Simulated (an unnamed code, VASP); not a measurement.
**Cross-check of PPt36 (P/Pt(111)) between VASP and the unnamed code**

One calculation is typed for both programs; each brings its own data sets. How far apart do they land? Of the first pair: The structure shown is the start of the unnamed-code relaxation below; VASP solves that cell, so the two are compared at the walk's first step.

Method: plane waves, with VASP 6.6.1 beside it; PBE, in the unnamed code.

### 1. Set-up

The cell holds 37 atoms: 36 Pt and 1 P. Its edges and angles: a = 8.316 Å, b = 8.316 Å, c = 26.830 Å, α = 90.0°, β = 90.0°, γ = 60.0°. Vacuum lies along c.

### 2. The unnamed code: relaxation, PBE

The unnamed code runs on its default PAW (the set named soft_2) files.

The two programs are compared at the cell with which this relaxation starts, whose forces are those of its first step.

The input, input.yaml:

```yaml
crystal:
  lattice:
    - [8.3155757468, 1.0e-10, 0.0]
    - [4.1577878733, 7.2014998438, 0.0]
    - [0.0, 0.0, 26.8299262904]
  atoms:
    - { symbol: Pt, position: [0.0, 0.0, 0.3354463185] }
    - { symbol: Pt, position: [0.1111111111, 0.1111111111, 0.4198003727] }
    - { symbol: Pt, position: [0.2222222222, 0.2222222222, 0.5057774816] }
    - { symbol: Pt, position: [0.0, 0.0, 0.5928265803] }
    - { symbol: Pt, position: [0.0, 0.3333333333, 0.3354463185] }
    - { symbol: Pt, position: [0.1111111111, 0.4444444444, 0.4198003727] }
    - { symbol: Pt, position: [0.2222222222, 0.5555555556, 0.5057774816] }
    - { symbol: Pt, position: [0.0, 0.3333333333, 0.5928265803] }
    - { symbol: Pt, position: [0.0, 0.6666666667, 0.3354463185] }
    - { symbol: Pt, position: [0.1111111111, 0.7777777778, 0.4198003727] }
    - { symbol: Pt, position: [0.2222222222, 0.8888888889, 0.5057774816] }
    - { symbol: Pt, position: [0.0, 0.6666666667, 0.5928265803] }
    - { symbol: Pt, position: [0.3333333333, 0.0, 0.3354463185] }
    - { symbol: Pt, position: [0.4444444444, 0.1111111111, 0.4198003727] }
    - { symbol: Pt, position: [0.5555555556, 0.2222222222, 0.5057774816] }
    - { symbol: Pt, position: [0.3333333333, 0.0, 0.5928265803] }
    - { symbol: Pt, position: [0.3333333333, 0.3333333333, 0.3354463185] }
    - { symbol: Pt, position: [0.4444444444, 0.4444444444, 0.4198003727] }
    - { symbol: Pt, position: [0.5555555556, 0.5555555556, 0.5057774816] }
    - { symbol: Pt, position: [0.3333333333, 0.3333333333, 0.5928265803] }
    - { symbol: Pt, position: [0.3333333333, 0.6666666667, 0.3354463185] }
    - { symbol: Pt, position: [0.4444444444, 0.7777777778, 0.4198003727] }
    - { symbol: Pt, position: [0.5555555556, 0.8888888889, 0.5057774816] }
    - { symbol: Pt, position: [0.3333333333, 0.6666666667, 0.5928265803] }
    - { symbol: Pt, position: [0.6666666667, 0.0, 0.3354463185] }
    - { symbol: Pt, position: [0.7777777778, 0.1111111111, 0.4198003727] }
    - { symbol: Pt, position: [0.8888888889, 0.2222222222, 0.5057774816] }
    - { symbol: Pt, position: [0.6666666667, 0.0, 0.5928265803] }
    - { symbol: Pt, position: [0.6666666667, 0.3333333333, 0.3354463185] }
    - { symbol: Pt, position: [0.7777777778, 0.4444444444, 0.4198003727] }
    - { symbol: Pt, position: [0.8888888889, 0.5555555556, 0.5057774816] }
    - { symbol: Pt, position: [0.6666666667, 0.3333333333, 0.5928265803] }
    - { symbol: Pt, position: [0.6666666667, 0.6666666667, 0.3354463185] }
    - { symbol: Pt, position: [0.7777777778, 0.7777777778, 0.4198003727] }
    - { symbol: Pt, position: [0.8888888889, 0.8888888889, 0.5057774816] }
    - { symbol: Pt, position: [0.6666666667, 0.6666666667, 0.5928265803] }
    - { symbol: P, position: [0.1111111111, 0.1111111111, 0.6645536815] }
kpoints:
  mp_grid: { grid: [4, 4, 1] }
hamiltonian:
  xc: pbe
scf:
  occupations: { method: fermi_dirac, width: 0.1 }
  convergence: { dr2_threshold: 1.0e-08 }
efield:
  axis: 3
  dipole_correction: true
  ramp_position: 0.97
  ramp_width: 0.06
relax:
  f_tol: 0.02
  max_steps: 60
  constraints:
    - { sites: [0, 1, 4, 5, 8, 9, 12, 13, 16, 17, 20, 21, 24, 25, 28, 29, 32, 33] }
output:
  write_potential: true
  write_density: true
  volumetric_format: npy
```

Run with:

```bash
$ dft run input.yaml --threads 4 --pin off --max-ram 16384MiB --backend cpu --events-out ev --progress --plain --runs-dir out
```

Numbers of over 12 decimals in the logs are rounded to 6 here.

Output:

```text
Engine: dft, aarch64-unknown-linux-gnu
Pseudopotentials: kind: paw
Pseudopotential: Pt, paw, valence charge 18, recommended cutoff 420 eV (normal), Pt.paw
Pseudopotential: P, paw, valence charge 5, recommended cutoff 420 eV (normal), P.paw
Functional definition: PBE
  parameter kappa = 0.804
  parameter beta = 0.066725
  exchange = pbe_x(kappa = kappa, mu = beta*pi^2/3)
  correlation = pbe_c(beta = beta)
Crystal: 37 atoms, lattice volume = 1606.700 Å³
Basis set: ecut = 420 eV, 31241 PW (Γ), exchange–correlation on 120×120×360 points (8 copies of the dense FFT grid, shifted against one another)
Bands: 392, of which v1, the nominal top of the filled ones, is band 327 counted from 1 (326 counted from 0)
Symmetry: 6 space group operations
Space group: P3m1 (ITA 156), of the structure as read, at distance tolerance 1.2e-4 Å
k-points: 4 of 16 (time reversal used)
Non-local potential: Pt, projectors of the file, l = 0: 3, l = 1: 2, l = 2: 2, l = 3: 1
Non-local potential: P, projectors of the file, l = 0: 2, l = 1: 2, l = 2: 2
PAW form: soft (Blöchl's): semilocal exchange-correlation on the pseudo side does not see the compensation charge
PAW one-centre angular grid: Pt, 590 points (default); XC on 64 Gauss nodes
PAW one-centre angular grid: P, 110 points (default); XC on 64 Gauss nodes
Initial density: superposition of atomic densities (neutral atoms: chi_scale 0, normalization atom), corrected by the library's trained network
Initial wavefunctions: pseudopotential atomic-orbital guess
Functional: x = pbe(κ = 0.804, μ = 0.219515), c = pbe(β = 0.066725)
SCF iter   1: F=—  HF=-451575.931506 eV  |F-HF|=—  |Δ(HF+E_count)|=         —  Δρ=5.43e-3  dr2=2.42e0  ethr=1.77e-3  p=0.097 e·Å  D=1.09e-2 V/Å  ΔV_dip=-0.29 eV  dr2_dipole=7.01e-5  V_vac-E_F(+/−)=4.97/5.26 eV  ⟨swp⟩=7.0  Hψ=6517  notcnv=0  defer=81
efield: sawtooth ramp at fractional position 0.9700 (set: `efield.ramp_position`, or a place that a band, a saddle search or an elastic batch's reference lends), width 0.0600; the density the first Hamiltonian is built on has a dipole p = 0.097 e·Å; the dipole correction subtracts the counter field D = 1.09e-2 V/Å, which shifts the + side's vacuum level by -0.29 eV against the − side's; the planar-averaged density in the ramp window peaks in size at 1.1e-5 e/Å³
preconditioner: auto → LDOS  [metal: Δε(μ)=0.013 eV  Ē_g=7.206 eV  σ=0.100 eV  W_gap=0.03  n_scr=338 (ndim 8)  ℏωp=17.7 eV  f_vac=0.597  D(μ)=59.49/eV (n_scr^D=484)  β→1.0]
SCF iter   2: F=—  HF=-451575.912727 eV  |F-HF|=—  |Δ(HF+E_count)|=   1.88e-2  Δρ=2.97e-3  dr2=2.69e-1  ethr=3.70e-4  p=0.125 e·Å  D=1.41e-2 V/Å  ΔV_dip=-0.38 eV  dr2_dipole=1.14e-2  V_vac-E_F(+/−)=5.30/5.67 eV  ⟨swp⟩=2.0  Hψ=1834  notcnv=0  defer=134
SCF iter   3: F=—  HF=-451575.897881 eV  |F-HF|=—  |Δ(HF+E_count)|=   1.48e-2  Δρ=1.42e-3  dr2=2.47e-1  ethr=4.12e-5  p=0.116 e·Å  D=1.31e-2 V/Å  ΔV_dip=-0.35 eV  dr2_dipole=3.94e-4  V_vac-E_F(+/−)=5.25/5.60 eV  ⟨swp⟩=4.0  Hψ=3524  notcnv=0  defer=134
SCF iter   4: F=—  HF=-451575.877675 eV  |F-HF|=—  |Δ(HF+E_count)|=   2.02e-2  Δρ=5.84e-4  dr2=1.55e-2  ethr=3.79e-5  p=0.128 e·Å  D=1.44e-2 V/Å  ΔV_dip=-0.39 eV  dr2_dipole=3.87e-4  V_vac-E_F(+/−)=5.30/5.69 eV  ⟨swp⟩=2.0  Hψ=2163  notcnv=0  defer=134
SCF iter   5: F=—  HF=-451575.876327 eV  |F-HF|=—  |Δ(HF+E_count)|=   1.35e-3  Δρ=2.72e-4  dr2=1.75e-3  ethr=2.37e-6  p=0.127 e·Å  D=1.43e-2 V/Å  ΔV_dip=-0.38 eV  dr2_dipole=1.46e-4  V_vac-E_F(+/−)=5.30/5.68 eV  ⟨swp⟩=2.0  Hψ=2184  notcnv=0  defer=134
SCF iter   6: F=—  HF=-451575.876366 eV  |F-HF|=—  |Δ(HF+E_count)|=   3.91e-5  Δρ=8.18e-5  dr2=3.13e-4  ethr=2.68e-7  p=0.127 e·Å  D=1.43e-2 V/Å  ΔV_dip=-0.38 eV  dr2_dipole=1.56e-5  V_vac-E_F(+/−)=5.29/5.67 eV  ⟨swp⟩=3.2  Hψ=2625  notcnv=0  defer=134
SCF iter   7: F=—  HF=-451575.876363 eV  |F-HF|=—  |Δ(HF+E_count)|=   3.80e-6  Δρ=4.31e-5  dr2=7.62e-5  ethr=4.79e-8  p=0.127 e·Å  D=1.43e-2 V/Å  ΔV_dip=-0.38 eV  dr2_dipole=1.30e-6  V_vac-E_F(+/−)=5.29/5.67 eV  ⟨swp⟩=2.0  Hψ=1670  notcnv=0  defer=134
SCF iter   8: F=—  HF=-451575.876411 eV  |F-HF|=—  |Δ(HF+E_count)|=   4.85e-5  Δρ=1.79e-5  dr2=1.75e-5  ethr=1.17e-8  p=0.127 e·Å  D=1.43e-2 V/Å  ΔV_dip=-0.38 eV  dr2_dipole=1.23e-8  V_vac-E_F(+/−)=5.29/5.67 eV  ⟨swp⟩=2.0  Hψ=2133  notcnv=0  defer=134
SCF iter   9: F=—  HF=-451575.873040 eV  |F-HF|=—  |Δ(HF+E_count)|=   3.37e-3  Δρ=6.74e-6  dr2=1.85e-6  ethr=2.68e-9  p=0.127 e·Å  D=1.43e-2 V/Å  ΔV_dip=-0.38 eV  dr2_dipole=2.38e-11  V_vac-E_F(+/−)=5.29/5.67 eV  ⟨swp⟩=2.0  Hψ=2262  notcnv=0  defer=132
SCF iter  10: F=—  HF=-451575.873041 eV  |F-HF|=—  |Δ(HF+E_count)|=   4.58e-7  Δρ=3.20e-6  dr2=4.00e-7  ethr=2.83e-10  p=0.127 e·Å  D=1.43e-2 V/Å  ΔV_dip=-0.38 eV  dr2_dipole=7.70e-10  V_vac-E_F(+/−)=5.29/5.67 eV  ⟨swp⟩=2.5  Hψ=2473  notcnv=0  defer=132
[...]
k-point 3: bands = [... 323 lower, 4.3137, 4.3427, 4.3867, 4.4244, 4.4371, 4.4613, 4.4784, 4.5117, ... 61 higher]
--- Relaxed structure (5 steps of the walk, 5 accepted, 0 SCFs on fresh bases) ---
  F+E_penalty+E_count = -451576.69866025 eV   max|allowed force component| = 1.765e-3 eV/Å
  atoms:
    - { symbol: Pt, position: [1.1111113280699717e-11, 1.1111113280699722e-11, 0.335446] }
    - { symbol: Pt, position: [0.111111, 0.111111, 0.4198003727] }
    - { symbol: Pt, position: [0.221793, 0.221793, 0.506827] }
    - { symbol: Pt, position: [-0.00433084, -0.00433084, 0.597312] }
    - { symbol: Pt, position: [1.1111084274872951e-11, 0.333333, 0.335446] }
    - { symbol: Pt, position: [0.111111, 0.444444, 0.4198003727] }
    - { symbol: Pt, position: [0.222016, 0.555659, 0.505603] }
    - { symbol: Pt, position: [-0.00433084, 0.341995, 0.597312] }
    - { symbol: Pt, position: [-2.2222279572048365e-11, 0.666667, 0.335446] }
    - { symbol: Pt, position: [0.111111, 0.777778, 0.4198003727] }
    - { symbol: Pt, position: [0.221793, 0.889748, 0.506827] }
    - { symbol: Pt, position: [-0.000136388, 0.666735, 0.593071] }
    - { symbol: Pt, position: [0.333333, 1.111111328069972e-11, 0.335446] }
    - { symbol: Pt, position: [0.444444, 0.111111, 0.4198003727] }
    - { symbol: Pt, position: [0.555659, 0.222016, 0.505603] }
    - { symbol: Pt, position: [0.341995, -0.00433084, 0.597312] }
    - { symbol: Pt, position: [0.333333, 0.333333, 0.335446] }
    - { symbol: Pt, position: [0.444444, 0.444444, 0.4198003727] }
    - { symbol: Pt, position: [0.555659, 0.555659, 0.505603] }
    - { symbol: Pt, position: [0.335267, 0.335267, 0.592813] }
    - { symbol: Pt, position: [0.333333, 0.666667, 0.335446] }
    - { symbol: Pt, position: [0.444444, 0.777778, 0.4198003727] }
    - { symbol: Pt, position: [0.554282, 0.889526, 0.506199] }
    - { symbol: Pt, position: [0.335267, 0.662799, 0.592813] }
[...]
- { symbol: Pt, position: [0.666667, 0.333333, 0.335446] }
    - { symbol: Pt, position: [0.777778, 0.444444, 0.4198003727] }
    - { symbol: Pt, position: [0.889526, 0.554282, 0.506199] }
    - { symbol: Pt, position: [0.662799, 0.335267, 0.592813] }
    - { symbol: Pt, position: [0.666667, 0.666667, 0.335446] }
    - { symbol: Pt, position: [0.777778, 0.777778, 0.4198003727] }
    - { symbol: Pt, position: [0.889526, 0.889526, 0.506199] }
    - { symbol: Pt, position: [0.666735, 0.666735, 0.593071] }
    - { symbol: P, position: [0.111111, 0.111111, 0.654742] }
```

It took 13 min on 4 threads of Arm Neoverse V1, shared host; peak memory 10 GiB.

### 3. VASP: single point, PBE, start cell, pair 1

The same cell, functional, mesh and smearing now go to VASP, with its own data sets.

Lines of VASP's logs that name or quote its potential files are left out.

The input, INCAR:

```
SYSTEM = PPt36
PREC = Accurate
ENCUT = 400
EDIFF = 1E-06
NELM = 120
ISMEAR = -1
SIGMA = 0.1
LREAL = Auto
ALGO = Normal
GGA = PE
NBANDS = 212
LASPH = .TRUE.
LORBIT = 11
LWAVE = .FALSE.
LCHARG = .FALSE.
ISIF = 2
LDIPOL = .TRUE.
IDIPOL = 3
DIPOL = 0.5 0.5 0.468
LVHAR = .TRUE.
GGA_COMPAT = .FALSE.
NELMDL = -8
KPAR = 4
```

The input, POSCAR:

```
PPt36
1.0
    8.3155757468      0.0000000001      0.0000000000
    4.1577878733      7.2014998438      0.0000000000
    0.0000000000      0.0000000000     26.8299262904
Pt P
36 1
Direct
    0.9999999311      0.0000000391      0.3354463185
    0.1111110518      0.1111111598      0.4198003706
    0.2222221638      0.2222222718      0.5057774983
    0.9999999311      0.0000000391      0.5928265634
    0.9999999311      0.3333334012      0.3354463185
    0.1111110632      0.4444444931      0.4198003706
    0.2222221838      0.5555555938      0.5057774983
    0.9999999311      0.3333334012      0.5928265634
    0.9999999425      0.6666667145      0.3354463185
    0.1111110632      0.7777778151      0.4198003706
    0.2222221638      0.8888889358      0.5057774983
    0.9999999425      0.6666667145      0.5928265634
    0.3333332932      0.0000000391      0.3354463185
    0.4444443852      0.1111111711      0.4198003706
    0.5555554858      0.2222222918      0.5057774983
    0.3333332932      0.0000000391      0.5928265634
    0.3333332845      0.3333333925      0.3354463185
    0.4444443851      0.4444444931      0.4198003706
    0.5555554858      0.5555555938      0.5057774983
    0.3333332845      0.3333333925      0.5928265634
    0.3333332845      0.6666666944      0.3354463185
    0.4444443852      0.7777778151      0.4198003706
    0.5555555172      0.8888889271      0.5057774983
    0.3333332845      0.6666666944      0.5928265634
    0.6666666065      0.0000000505      0.3354463185
    0.7777777071      0.1111111711      0.4198003706
    0.8888888278      0.2222222718      0.5057774983
    0.6666666065      0.0000000505      0.5928265634
    0.6666665864      0.3333333925      0.3354463185
    0.7777777071      0.4444444931      0.4198003706
    0.8888888191      0.5555556252      0.5057774983
    0.6666665864      0.3333333925      0.5928265634
    0.6666666065      0.6666667145      0.3354463185
    0.7777777185      0.7777778265      0.4198003706
    0.8888888191      0.8888889271      0.5057774983
    0.6666666065      0.6666667145      0.5928265634
    0.1111110518      0.1111111598      0.6645536707
```

The input, KPOINTS:

```
Automatic mesh
0
Gamma
4 4 1
0 0 0
```

Potentials, in the order of the species: Pt and P (PBE family, release 64).

Run with:

```bash
$ mpirun -np 4 vasp_std
```

Output:

```text
[banner, memory and clock lines left out]
running    4 mpi-ranks, on    1 nodes
[...]
LDA part: xc-table for (Slater+PW92), standard interpolation
 POSCAR, INCAR and KPOINTS ok, starting setup
[...]
entering main loop
       N       E                     dE             d eps       ncg     rms          rms(c)
DAV:   1     0.233665768081E+04    0.23367E+04   -0.13923E+05  1696   0.119E+03
DAV:   2    -0.306793564024E+02   -0.23673E+04   -0.21991E+04  2064   0.269E+02
DAV:   3    -0.218681454260E+03   -0.18800E+03   -0.17027E+03  1968   0.701E+01
DAV:   4    -0.230365856851E+03   -0.11684E+02   -0.10663E+02  2336   0.152E+01
[...]
DAV:  44    -0.216666687066E+03   -0.17433E-05   -0.82748E-08   932   0.778E-04    0.879E-04
DAV:  45    -0.216666689169E+03   -0.21029E-05   -0.68047E-08   968   0.462E-04    0.864E-04
DAV:  46    -0.216666690166E+03   -0.99681E-06   -0.28075E-08   916   0.269E-04
   1 F= -.21666669E+03 E0= -.21569166E+03  d E =-.195005E+01
```

From OUTCAR (step 3):

```text
  Total      -14.8644739    -14.8644739      4.1644084      0.0000000      0.0000000      0.0000000
  in kB      -14.8226333    -14.8226333      4.1526865      0.0000000      0.0000000      0.0000000
  external PRESSURE =      -8.4975267 kB  Pullay stress =       0.0000000 kB

 POSITION                                       TOTAL-FORCE (eV/Angst)
 -----------------------------------------------------------------------------------
      8.31558      0.00000      9.00000        -0.006570     -0.003793     -0.481606
      1.38593      0.80017     11.26321         0.000000      0.000000      0.499464
      2.77186      1.60033     13.56997         0.080576      0.046520     -0.110127
      8.31558      0.00000     15.90549         0.029924      0.017277      1.466272
      9.70150      2.40050      9.00000        -0.000000      0.007586     -0.481606
      2.77186      3.20067     11.26321        -0.028987      0.045315      0.462149
      4.15779      4.00083     13.56997         0.030063     -0.017357      0.013091
      9.70150      2.40050     15.90549         0.000000     -0.034554      1.466272
     11.08743      4.80100      9.00000         0.048746     -0.028144     -0.502733
      4.15779      5.60117     11.26321        -0.053737      0.002446      0.462149
      5.54372      6.40133     13.56997         0.000000     -0.093041     -0.110127
     11.08743      4.80100     15.90549        -0.031481      0.018176     -0.051748
      2.77186      0.00000      9.00000         0.006570     -0.003793     -0.481606
      4.15779      0.80017     11.26321         0.024750     -0.047761      0.462149
[...]
-----------------------------------------------------------------------------------
    total drift:                                0.000037     -0.003974      0.138302

  FREE ENERGIE OF THE ION-ELECTRON SYSTEM (eV)
  ---------------------------------------------------
  free  energy   TOTEN  =      -216.6666901657 eV

  energy  without entropy=     -214.7166354624  energy(sigma->0) =     -215.69166281

[... 3 further parts left out ...]
[key lines of the parts left out:]
E-fermi :   0.2555
```

This run has no spin polarisation. Its electron count is odd, so without a moment it is a metal by construction.

### 4. Differences

Known differences besides the potentials themselves: the data sets hold 653 valence electrons in the unnamed code (on its default PAW (the set named soft_2) files) and 365 in VASP; the cutoff is 420 eV in the unnamed code and 400 eV in VASP (PREC = Accurate, projectors in real space). Total energies have different zeros and are not compared.

Forces on 9 of the 37 atoms, those with the largest forces and the largest differences (eV/Å; atoms numbered as in POSCAR):

```
atom         unnamed x, y, z            VASP x, y, z
 Pt4     0.019, 0.011, 1.469     0.030, 0.017, 1.466
 Pt8    0.000, -0.022, 1.469    0.000, -0.035, 1.466
 Pt9   0.048, -0.028, -0.513   0.049, -0.028, -0.503
Pt16    -0.019, 0.011, 1.469    -0.030, 0.017, 1.466
Pt20    0.327, 0.189, -0.016    0.322, 0.186, -0.028
Pt25    0.000, 0.056, -0.513    0.000, 0.056, -0.503
Pt32   -0.327, 0.189, -0.016   -0.322, 0.186, -0.028
Pt33  -0.048, -0.028, -0.513  -0.049, -0.028, -0.503
 P37    0.000, 0.000, -3.609    0.000, 0.000, -3.633
```

The forces differ by 5.1 meV/Å r.m.s., which is 1.1 % of the r.m.s. force of 0.467 eV/Å (both taken over all components). Where the cell holds vacuum, a pressure given here is an average over it and none of the material.

### 5. The unnamed code: relaxation, PBE

This run makes the geometry at which the two programs are then compared.

The structure compared here is the end of the unnamed-code relaxation.

This is the run of step 2 again, met here at its other cell.

(Continued in part 2 of 2.)

[Lines on the potential files, build, host, timing and source positions are cut from VASP's logs without a mark.]

[Logs are printed without paths, hosts, clocks, repeated set-up lines and the standing remarks that a program may print on its own settings, such as how far it seeks lower states.]

[Hosts, paths, dates, database ids (printed as entryN), source tags and the programs' standing remarks are cut or masked in the printed files.]

[VASP runs that did not converge can be left out without a line of their own.]
